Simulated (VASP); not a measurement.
**KCaF₃ (space group Pm-3m): computed properties**

All values below come from PBEsol GGA, VASP's PBE PAW potentials (set 64) (plane waves; VASP).

```yaml
space_group: Pm-3m (221)
cell: a = b = c = 4.415 Å, α = β = γ = 90.00°
volume_per_atom: 17.21 Å^3/atom
band gap (over mesh and band path): 6.22 eV
smallest direct gap (over mesh and band path): 6.36 eV
band_edge_character: indirect, R to Γ
density: 2.63 g/cm³
mean ε∞ (DFPT): 2.07
mean ε∞ (independent particles): 2.14
optical Γ-point spectrum: 50i (×3), 50 (×3), 181 (×3), 427 (×3) cm⁻¹
```

```
CELL_PARAMETERS angstrom
      4.41455     0.00000     0.00000
      0.00000     4.41455     0.00000
      0.00000     0.00000     4.41455
ATOMIC_POSITIONS crystal
  K  0.50000 0.50000 0.50000
  Ca 0.00000 0.00000 0.00000
  F  0.00000 0.50000 0.00000
  F  0.50000 0.00000 0.00000
  F  0.00000 0.00000 0.50000
```

The structure comes from a computed database's KCaF3 entry (Pm-3m); how it stands against other phases isn't given here. It was relaxed first. Symmetry was kept, so distortions that lower it aren't found. The imaginary modes at Γ (50i cm⁻¹) show that this cubic structure is unstable at this level. They are polar, so it has no meaningful static dielectric constant here.
